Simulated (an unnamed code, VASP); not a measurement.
# WSeS in two plane-wave programs

Aim: how closely do two programs agree when they are given the same cell, functional and k mesh? The cell is taken from a series of runs on this material, whose earlier steps may have relaxed, scaled, displaced or heated it; both programs get it as it stands.

Method: plane waves, with VASP 6.6.1 beside it; HSE06, in the unnamed code.

**1. The starting structure**

The cell holds 3 atoms: 1 W, 1 S and 1 Se. Cell: a = 3.207 Å, b = 3.207 Å, c = 29.700 Å, α = 90.0°, β = 90.0°, γ = 120.0°. Vacuum lies along c.

**2. The unnamed code: single point, HSE06**

The unnamed code runs on its PAW soft_1 files.

With cell and atoms fixed, the geometry can't cause a difference; cores, projectors, grids and the points listed under the comparison can.

File input.yaml:

```yaml
crystal:
  lattice:
    - [3.2071974962, 0.0, 0.0]
    - [-1.6035987481, 2.7775145067, 0.0]
    - [0.0, 0.0, 29.7]
  atoms:
    - { symbol: W, position: [0.3333333333, 0.6666666667, 0.5029145149] }
    - { symbol: S, position: [0.6666666667, 0.3333333333, 0.5545391362] }
    - { symbol: Se, position: [0.6666666667, 0.3333333333, 0.4454608638] }
  periodic: [true, true, false]
kpoints:
  mp_grid: { grid: [6, 6, 1] }
  band_path:
    path:
      - [0.0, 0.0, 0.0]
      - [0.5, 0.0, 0.0]
      - [0.3333333333, 0.3333333333, 0.0]
      - [0.1666666667, 0.1666666667, 0.0]
    npoints: 1
hamiltonian:
  xc: hse06
  pseudopotentials: { kind: paw, paw: { folder: soft_1 } }
scf:
  occupations: { method: fixed }
  n_extra_bands: 5
  convergence: { dr2_threshold: 1.0e-10 }
output:
  eigenvalues: true
```

Run with:

```bash
> dft run input.yaml --threads 8 --pin off --max-ram 17510MiB --backend cpu --events-out ev --progress --plain --runs-dir out
```

Numbers of over 12 decimals in the logs are rounded to 6 here.

What it wrote:

```text
scf.n_extra_bands = 5 over 18 filled bands (N_el = 36.0): the run solves 23 bands
Engine: dft, x86_64-unknown-linux-gnu
Pseudopotentials: kind: paw
Pseudopotential: W, paw, valence charge 14, recommended cutoff 420 eV (normal), soft_1/W.paw
Pseudopotential: S, paw, valence charge 6, recommended cutoff 420 eV (normal), soft_1/S.paw
Pseudopotential: Se, paw, valence charge 16, recommended cutoff 420 eV (normal), soft_1/Se.paw
Functional definition: HSE06
  parameter a = 0.25
  parameter omega = 0.11/bohr
  exchange = pbe_x - a*pbe_x_sr(omega) + a*exact_x_sr(omega)
  correlation = pbe_c
davidson cushion auto → on  (no smearing: the cushion is to keep the highest requested band from converging to the state above it; pin scf.eigensolver.cushion to override)
Crystal: 3 atoms, lattice volume = 264.569 Å³
Basis set: ecut = 420 eV, 5259 PW (Γ)
Bands: 23, of which v1, the nominal top of the filled ones, is band 18 counted from 1 (17 counted from 0)
Symmetry: 6 space group operations
Space group: P3m1 (ITA 156), of the structure as read, at distance tolerance 6.4e-5 Å
k-points: 7 of 36 (time reversal used)
Non-local potential: W, projectors of the file, l = 0: 3, l = 1: 2, l = 2: 2, l = 3: 1
Non-local potential: S, projectors of the file, l = 0: 2, l = 1: 2, l = 2: 1
Non-local potential: Se, projectors of the file, l = 0: 2, l = 1: 2, l = 2: 3, l = 3: 1
PAW form: soft (Blöchl's): semilocal exchange-correlation on the pseudo side does not see the compensation charge
PAW frozen core: W, regenerated for the run's functional, and the local potential with it (the file was generated under x = pbe(κ = 0.804, μ = 0.219515), c = pbe(β = 0.066725))
PAW frozen core: S, regenerated for the run's functional, and the local potential with it (the file was generated under x = pbe(κ = 0.804, μ = 0.219515), c = pbe(β = 0.066725))
PAW frozen core: Se, regenerated for the run's functional, and the local potential with it (the file was generated under x = pbe(κ = 0.804, μ = 0.219515), c = pbe(β = 0.066725))
PAW one-centre angular grid: W, 590 points (default); XC on 64 Gauss nodes
PAW one-centre angular grid: S, 110 points (default); XC on 64 Gauss nodes
PAW one-centre angular grid: Se, 590 points (default); XC on 64 Gauss nodes
Initial density: superposition of atomic densities (neutral atoms: chi_scale 0, normalization atom)
Initial wavefunctions: pseudopotential atomic-orbital guess
Functional: x = pbe(κ = 0.804, μ = 0.219515), c = pbe(β = 0.066725), warm-up for x = pbe(κ = 0.804, μ = 0.219515) + 0.25 (exact − pbe) at short range (hse, ω = 0.207870 Å⁻¹), c = pbe(β = 0.066725); HSE06 as pw.x's `hse` composes it (authors' and Libxc's form: `xc: wpbeh`)
iter 1 solved again at ethr=4.06e-3 eV; its pass at ethr=1.00e-1 eV (dr2=1.46e0 eV) is discarded
SCF iter   1: F=—  HF=-16759.495608 eV  |F-HF|=—  |Δ(HF+E_count)|=         —  Δρ=1.95e-2  dr2=1.55e0  ethr=4.06e-3  ⟨swp⟩=5.0  Hψ=927  notcnv=0
preconditioner: auto → none  [insulator: Δε(μ)=1.806 eV  Ē_g=9.507 eV  n_scr=18 (ndim 8)  ℏωp=9.7 eV  f_vac=0.758]
SCF iter   2: F=—  HF=-16759.740502 eV  |F-HF|=—  |Δ(HF+E_count)|=   2.45e-1  Δρ=1.49e-2  dr2=7.24e0  ethr=4.06e-3  ⟨swp⟩=6.1  Hψ=491  notcnv=0  defer=4  recentre
SCF iter   3: F=—  HF=-16759.383711 eV  |F-HF|=—  |Δ(HF+E_count)|=   3.57e-1  Δρ=1.30e-2  dr2=2.60e0  ethr=4.06e-3  ⟨swp⟩=5.3  Hψ=462  notcnv=0  defer=1
iter 4 solved again at ethr=1.25e-4 eV; its pass at ethr=4.06e-3 eV (dr2=4.49e-2 eV) is discarded
SCF iter   4: F=—  HF=-16759.098103 eV  |F-HF|=—  |Δ(HF+E_count)|=   2.86e-1  Δρ=5.26e-3  dr2=4.39e-2  ethr=1.25e-4  ⟨swp⟩=4.6  Hψ=828  notcnv=0  defer=1
SCF iter   5: F=—  HF=-16759.100609 eV  |F-HF|=—  |Δ(HF+E_count)|=   2.51e-3  Δρ=2.96e-3  dr2=4.93e-2  ethr=1.22e-4  ⟨swp⟩=3.0  Hψ=415  notcnv=0
SCF iter   6: F=—  HF=-16759.094314 eV  |F-HF|=—  |Δ(HF+E_count)|=   6.30e-3  Δρ=1.07e-3  dr2=5.44e-3  ethr=1.22e-4  ⟨swp⟩=2.1  Hψ=358  notcnv=0
SCF iter   7: F=-16759.093159 eV  HF=-16759.093361 eV  |F-HF|=2.02e-4  |Δ(HF+E_count)|=   9.53e-4  Δρ=3.04e-4  dr2=3.02e-4  ethr=1.51e-5  ⟨swp⟩=4.0  Hψ=452  notcnv=0
SCF 1 stopped early in 7 iterations: F = -16759.093159 eV  dr2 = 3.02e-4
  greatest PAW one-centre occupation: 1.000 electrons in one spin orbital (limit 2), on the Se atom at site 2 (counted from 0), in its partial waves of l = 2
Initial density: handed on by an earlier stage of this run
Initial wavefunctions: those handed on with the density
Functional: x = pbe(κ = 0.804, μ = 0.219515) + 0.25 (exact − pbe) at short range (hse, ω = 0.207870 Å⁻¹), c = pbe(β = 0.066725); HSE06 as pw.x's `hse` composes it (authors' and Libxc's form: `xc: wpbeh`)
Exchange kernel: α = 0.2500, screened, ω = 0.2079 Å⁻¹, Wigner–Seitz truncation, v(0) = 1044.6672 eV·Å³, q-mesh 6×6×1, nearest image of the exchange supercell L = 19.24 Å, pair-density grid 15×15×125, without the augmentation charges, whose exchange is taken in its separable form by FFT convolution over the k-point mesh (sized by the pseudopotential files, 20×20×200 at the most), smooth part of the exact exchange by density-matrix convolution
Frozen-core exchange: fock
SCF iter   1: F=—  HF=-16762.065097 eV  |F-HF|=—  |Δ(HF+E_count)|=         —  Δρ=3.52e-3  dr2=6.64e-2  ethr=8.38e-6  ⟨swp⟩=11.7  Hψ=779  notcnv=0
preconditioner: auto → none  [insulator: Δε(μ)=2.346 eV  Ē_g=10.567 eV  n_scr=18 (ndim 8)  ℏωp=9.7 eV  f_vac=0.763]
[...]
SCF 2 stopped early in 8 iterations: F = -16762.053646 eV  dr2 = 6.96e-7
hybrid outer 1: dexx = +8.166e-3 eV, tail = 6.25e-5 eV
Exchange kernel: α = 0.2500, screened, ω = 0.2079 Å⁻¹, Wigner–Seitz truncation, v(0) = 1044.6672 eV·Å³, q-mesh 6×6×1, nearest image of the exchange supercell L = 19.24 Å, pair-density grid 15×15×125, without the augmentation charges, whose exchange is taken in its separable form by FFT convolution over the k-point mesh (sized by the pseudopotential files, 20×20×200 at the most), smooth part of the exact exchange by density-matrix convolution
Frozen-core exchange: fock
SCF iter   1: F=—  HF=-16762.053844 eV  |F-HF|=—  |Δ(HF+E_count)|=         —  Δρ=2.64e-5  dr2=6.34e-7  ethr=8.69e-7  ⟨swp⟩=3.6  Hψ=372  notcnv=0
preconditioner: auto → none  [insulator: Δε(μ)=2.336 eV  Ē_g=10.526 eV  n_scr=18 (ndim 8)  ℏωp=9.7 eV  f_vac=0.764]
SCF iter   2: F=—  HF=-16762.053845 eV  |F-HF|=—  |Δ(HF+E_count)|=   5.33e-7  Δρ=1.27e-5  dr2=1.95e-7  ethr=1.65e-9  ⟨swp⟩=5.0  Hψ=606  notcnv=0  defer=3
SCF iter   3: F=—  HF=-16762.053845 eV  |F-HF|=—  |Δ(HF+E_count)|=   5.28e-8  Δρ=4.26e-6  dr2=1.18e-7  ethr=4.28e-10  ⟨swp⟩=3.3  Hψ=484  notcnv=0
SCF iter   4: F=—  HF=-16762.053845 eV  |F-HF|=—  |Δ(HF+E_count)|=   3.80e-8  Δρ=3.33e-6  dr2=4.94e-7  ethr=2.15e-10  ⟨swp⟩=4.7  Hψ=467  notcnv=0  recentre
iter 5 solved again at ethr=8.56e-12 eV; its pass at ethr=2.15e-10 eV (dr2=3.08e-9 eV) is discarded
SCF iter   5: F=—  HF=-16762.053845 eV  |F-HF|=—  |Δ(HF+E_count)|=   4.90e-8  Δρ=7.55e-7  dr2=4.00e-8  ethr=8.56e-12  ⟨swp⟩=3.7  Hψ=824  notcnv=0
SCF iter   6: F=—  HF=-16762.053845 eV  |F-HF|=—  |Δ(HF+E_count)|=   2.57e-7  Δρ=2.39e-6  dr2=2.63e-8  ethr=8.56e-12  ⟨swp⟩=6.4  Hψ=697  notcnv=0  defer=6
SCF iter   7: F=—  HF=-16762.053845 eV  |F-HF|=—  |Δ(HF+E_count)|=   5.54e-9  Δρ=8.74e-7  dr2=2.00e-9  ethr=8.56e-12  ⟨swp⟩=4.6  Hψ=489  notcnv=0  defer=1
SCF iter   8: F=—  HF=-16762.053845 eV  |F-HF|=—  |Δ(HF+E_count)|=   3.96e-9  Δρ=4.51e-7  dr2=4.90e-10  ethr=3.90e-12  ⟨swp⟩=5.7  Hψ=512  notcnv=0  defer=6
SCF iter   9: F=-16762.053845 eV  HF=-16762.053845 eV  |F-HF|=1.46e-11  |Δ(HF+E_count)|=  1.02e-10  Δρ=1.20e-7  dr2=6.92e-11  ethr=1.19e-12  ⟨swp⟩=3.6  Hψ=386  notcnv=0  defer=2
SCF 3 converged in 9 iterations: F = -16762.053845 eV  dr2 = 6.92e-11
hybrid outer 2: dexx = +4.568e-7 eV, tail = 2.05e-8 eV, Δε = 1.10e-3 eV (about 3.58e-5 eV left of the loop's levels)
NSCF: frozen V_eff on 4 k-points
hybrid SCF converged: 2 outer / 17 inner (+7 warm-up), last move |dexx| = 4.57e-7 eV, tail = 2.05e-8 eV
Stability not checked: this state was not tested for a lower state beside it, because the functional holds exact exchange (a hybrid, or Hartree-Fock), whose exchange loop this test does not read (fock_operator; see scf.lower_state_search)
Free energy (F): -16762.053845 eV
Frozen-core exchange: fock
Harris-Foulkes:  -16762.053845 eV  (|F-HF|=1.46e-11)
Internal energy: -16762.053845 eV  (E = F + TS)
E sigma→0 (E₀):  -16762.053845 eV
Fermi energy:    -5.796654 eV
--- Per-component energies (eV) ---
  E_band       = -1230.473232
  E_kinetic    = 637.684128
  E_local      = -81532.441696  (includes V_loc(G=0)·N_el)
  E_nonlocal   = -345.185932
  E_hartree    = 40428.310835
  E_xc         = -353.924216
  E_vxc        = -323.729484  (∫ρ·V_xc dr)
  E_exx        = -120.368066  (= α·E_x^exact, valence–valence)
  E_paw        = -11283.906364  (= ΣΔE_a)
  E_vpaw       = -282.685705  (= ΣTr[D̂ρ^β])
  E_aug_tail   = -0.000214  (compensation charges beyond the density's cutoff)
  E_ewald      = 35811.865338
  E_core_change = -4.087659  (= ΣΔE_core)
  E_smearing   = -0.000000  (= −TS)
  E_closure    = -0.000000  (closes the sum)
  Σ components = -16762.053845   (vs F -16762.053845, Δ=0.00e0)
--- Band table (eV; the first three rows and the last of 7) ---
  k-point 0: bands = [... 14 lower, -8.4700, -7.2046, -7.2046, -5.9780, -2.0582, -2.0582, -1.8144, -1.8144, ... 1 higher]
  k-point 1: bands = [... 14 lower, -8.6363, -7.6984, -7.4822, -6.2867, -2.9435, -2.3150, -2.2223, -1.2834, ... 1 higher]
  k-point 2: bands = [... 14 lower, -9.1276, -8.1528, -7.2976, -7.1714, -2.8443, -2.6093, -1.4059, -0.4173, ... 1 higher]
  k-point 6: bands = [... 14 lower, -10.1765, -9.6001, -8.5788, -5.7967, -3.4608, -1.9576, -1.1069, 0.6594, ... 1 higher]
  the weakly bound empty levels are not read free of the cell's end (exact_exchange)
```

The job ended after 25 s (8 threads of AMD EPYC 9B14 (Zen 4), shared host; peak memory 3.5 GiB).

The column dr2 measures how far the density is from self-consistency, as an energy; F and HF (Harris–Foulkes) agree once it is small.

**3. VASP: single point, HSE06**

The same cell, functional and mesh now go to VASP, with its own data sets.

Lines of VASP's logs that name or quote its potential files are left out.

The run reads the wave functions of an earlier VASP run, which isn't shown here.

File INCAR:

```
SYSTEM = WSeS
PREC = Accurate
ENCUT = 400
EDIFF = 1E-06
NELM = 100
ISMEAR = 0
SIGMA = 0.01
LREAL = .FALSE.
ALGO = Normal
LHFCALC = .TRUE.
AEXX = 0.25
GGA = PE
HFSCREEN = 0.208
LASPH = .TRUE.
NBANDS = 15
PRECFOCK = Fast
LORBIT = 11
LWAVE = .FALSE.
LCHARG = .FALSE.
KPAR = 4
NCORE = 2
ISIF = 2
LDIPOL = .TRUE.
IDIPOL = 3
DIPOL = 0.5 0.5 0.501
LVHAR = .TRUE.
```

File POSCAR:

```
WSeS
1.0
    3.2071974962      0.0000000000      0.0000000000
   -1.6035987481      2.7775145067      0.0000000000
    0.0000000000      0.0000000000     29.7000000000
W S Se
1 1 1
Direct
    0.3333333333      0.6666666667      0.5029145149
    0.6666666667      0.3333333333      0.5545391362
    0.6666666667      0.3333333333      0.4454608638
```

File KPOINTS:

```
Automatic mesh
0
Gamma
6 6 1
0 0 0
```

PAW data sets: W, S and Se (PBE family, release 64).

Run with:

```bash
> mpirun -np 8 vasp_std
```

What it wrote:

```text
[banner, memory and clock lines left out]
running    8 mpi-ranks, on    1 nodes
 distrk:  each k-point on    2 cores,    4 groups
 distr:  one band on    2 cores,    1 groups

 POSCAR found type information on POSCAR W S Se
 POSCAR found :  3 types and       3 ions
 LDA part: xc-table for (Slater+PW92), standard interpolation
 found WAVECAR, reading the header
 POSCAR, INCAR and KPOINTS ok, starting setup
 FFT: planning ... GRIDC
 FFT: planning ... GRID_SOFT
 FFT: planning ... GRID
 reading WAVECAR
 the WAVECAR file was read successfully
 initial charge from wavefunction
 entering main loop
       N       E                     dE             d eps       ncg     rms          rms(c)
DAV:   1    -0.270478064253E+02   -0.27048E+02   -0.95717E-01   266   0.120E+01    0.861E+00
DAV:   2    -0.270416712972E+02    0.61351E-02   -0.27080E-02   266   0.120E+00    0.495E+00
DAV:   3    -0.270412543052E+02    0.41699E-03   -0.68364E-03   287   0.559E-01    0.289E+00
DAV:   4    -0.270403620468E+02    0.89226E-03   -0.13990E-03   266   0.280E-01    0.177E+00
DAV:   5    -0.270402850917E+02    0.76955E-04   -0.59431E-04   287   0.152E-01    0.103E+00
DAV:   6    -0.270402334065E+02    0.51685E-04   -0.10425E-04   287   0.840E-02    0.571E-01
DAV:   7    -0.270402255919E+02    0.78146E-05   -0.32661E-05   273   0.368E-02    0.334E-01
DAV:   8    -0.270402220824E+02    0.35094E-05   -0.50358E-06   287   0.175E-02    0.203E-01
DAV:   9    -0.270402224826E+02   -0.40015E-06   -0.24193E-06   270   0.108E-02
   1 F= -.27040222E+02 E0= -.27040222E+02  d E =-.149860E-36
```

OUTCAR, selected parts (step 3):

```text
ion  position               nearest neighbor table
   1  0.333  0.667  0.503-   2 2.40   2 2.40   2 2.40   3 2.52   3 2.52   3 2.52
   2  0.667  0.333  0.555-   1 2.40   1 2.40   1 2.40
   3  0.667  0.333  0.445-   1 2.52   1 2.52   1 2.52

  LATTYP: Found a hexagonal cell.
 ALAT       =     3.2071974962
 C/A-ratio  =     9.2604212978

 Subroutine GETGRP returns: Found  6 space group operations
 (whereof  6 operations were pure point group operations)

The static configuration has the point symmetry C_3v.

 Found      7 irreducible k-points:

   k-points           NKPTS =      7   k-points in BZ     NKDIM =     36   number of bands    NBANDS=     15

   dimension x,y,z NGX =    24 NGY =   24 NGZ =  196
   dimension x,y,z NGXF=    48 NGYF=   48 NGZF=  392

   ENCUT  =  400.0 eV  29.40 Ry    5.42 a.u.   5.23  5.23 48.43*2*pi/ulx,y,z

   NELECT =      18.0000    total number of electrons

 k-points in reciprocal lattice and weights: Automatic mesh
   0.00000000  0.00000000  0.00000000       0.028
   0.16666667  0.00000000  0.00000000       0.167
   0.33333333  0.00000000  0.00000000       0.167
   0.50000000  0.00000000  0.00000000       0.083
   0.16666667  0.16666667  0.00000000       0.167
   0.33333333  0.16666667  0.00000000       0.333
   0.33333333  0.33333333  0.00000000       0.056

  exchange ACFDT corr.  =         0.00000000  see jH, gK, PRB 81, 115126

 dipolmoment           0.000000      0.000000      0.042627 electrons x Angstroem

 average (electrostatic) potential at core
       1 -44.6443       2 -91.0466       3 -57.7494

 E-fermi :  -3.3972

 k-point     1 :       0.0000    0.0000    0.0000
  band No.  band energies     occupation
    ...
      5      -6.5970      2.00000
      6      -6.1373      2.00000
      7      -4.8967      2.00000
      8      -4.8967      2.00000
      9      -3.6927      2.00000
     10       0.2541      0.00000
     11       0.2541      0.00000
     12       0.4976      0.00000
     13       0.4976      0.00000
     14       1.6189      0.00000
    ...

 k-point     2 :       0.1667    0.0000    0.0000
  band No.  band energies     occupation
    ...
      5      -6.8742      2.00000
      6      -6.3114      2.00000
      7      -5.3951      2.00000
      8      -5.1596      2.00000
      9      -3.9989      2.00000
     10      -0.6366      0.00000
     11      -0.0085      0.00000
     12       0.0783      0.00000
     13       1.0163      0.00000
     14       2.2620      0.00000
    ...

 k-point     3 :       0.3333    0.0000    0.0000
  band No.  band energies     occupation
    ...
      5      -8.4637      2.00000
      6      -6.8060      2.00000
      7      -5.8342      2.00000
      8      -4.9747      2.00000
      9      -4.8699      2.00000
     10      -0.5544      0.00000
     11      -0.3296      0.00000
     12       0.9023      0.00000
     13       1.8627      0.00000
     14       3.5765      0.00000
    ...

  Total       -0.2263672     -0.2263672     -0.9359989      0.0000000      0.0000000      0.0000000
  in kB       -1.3708364     -1.3708364     -5.6682299      0.0000000      0.0000000      0.0000000
  external PRESSURE =      -2.8033009 kB  Pullay stress =       0.0000000 kB

  energy-cutoff  :      400.00
  volume of cell :      264.57
      direct lattice vectors                 reciprocal lattice vectors
     3.207197496  0.000000000  0.000000000     0.311798697  0.180017062  0.000000000
    -1.603598748  2.777514507  0.000000000     0.000000000  0.360034123  0.000000000
     0.000000000  0.000000000 29.700000000     0.000000000  0.000000000  0.033670034

 POSITION                                       TOTAL-FORCE (eV/Angst)
 -----------------------------------------------------------------------------------
     -0.00000      1.85168     14.93656         0.000000      0.000000     -0.085995
      1.60360      0.92584     16.46981        -0.000000      0.000000     -0.237990
      1.60360      0.92584     13.23019        -0.000000     -0.000000      0.323985
 -----------------------------------------------------------------------------------
    total drift:                               -0.000000     -0.000000     -0.001503

  FREE ENERGIE OF THE ION-ELECTRON SYSTEM (eV)
  ---------------------------------------------------
  free  energy   TOTEN  =       -27.0402224826 eV

  energy  without entropy=      -27.0402224826  energy(sigma->0) =      -27.04022248

 vacuum level on the upper side and lower side of the slab         2.739         1.873

 total charge
# of ion       s       p       d       tot
------------------------------------------
    1        0.640   0.704   4.447   5.790
    2        1.352   2.369   0.000   3.721
    3        1.490   2.402   0.074   3.965
--------------------------------------------------
tot          3.481   5.474   4.520  13.476

[... 3 further parts left out ...]
```

The k-mesh is coarse for exact exchange; levels may shift by about 0.1 eV on a finer one.

**4. Differences**

Known differences besides the potentials themselves: exact exchange at q = 0 is treated differently, which shows on coarse meshes; VASP keeps PBE cores, the unnamed code makes them for the functional; fixed occupations in the unnamed code, narrow Gaussian smearing in VASP; the unnamed code cuts the interaction across the vacuum, VASP repeats the sheet with a dipole correction (LDIPOL); the data sets hold 36 valence electrons in the unnamed code (on its PAW soft_1 files) and 18 in VASP; the cutoff is 420 eV in the unnamed code and 400 eV in VASP; VASP takes a coarser grid for exact exchange (PRECFOCK = Fast). Total energies have different zeros and are not compared.

Both answers:

```
              quantity  unnamed  VASP  difference
gap on the k mesh (eV)   2.336  2.316      +0.020
```

A gap on the mesh is an upper bound, since the band edges may lie between its points; neither run holds spin-orbit coupling, which can move the band edges of a compound of W. Where the cell holds vacuum, a pressure given here is an average over it and none of the material.

**5. Results**

```
difference in gap on the k mesh (single point, HSE06) : 0.020 eV
```

In words: The difference in gap on the k mesh is 0.020 eV (single point, HSE06), within the 0.08 eV picked in this series as the mark of a large difference. The data sets hold unlike numbers of valence electrons (36 in the unnamed code and 18 in VASP), so part of the differences may come from the potentials. How closely two codes agree says nothing of how well the functional describes the real material.

[Lines on the potential files, build, host, timing and source positions are cut from VASP's logs without a mark.]

[Logs are printed without paths, hosts, clocks, repeated set-up lines and the standing remarks that a program may print on its own settings, such as how far it seeks lower states.]

[Hosts, paths, dates, database ids (printed as entryN), source tags and the programs' standing remarks are cut or masked in the printed files.]

[VASP runs that did not converge can be left out without a line of their own.]
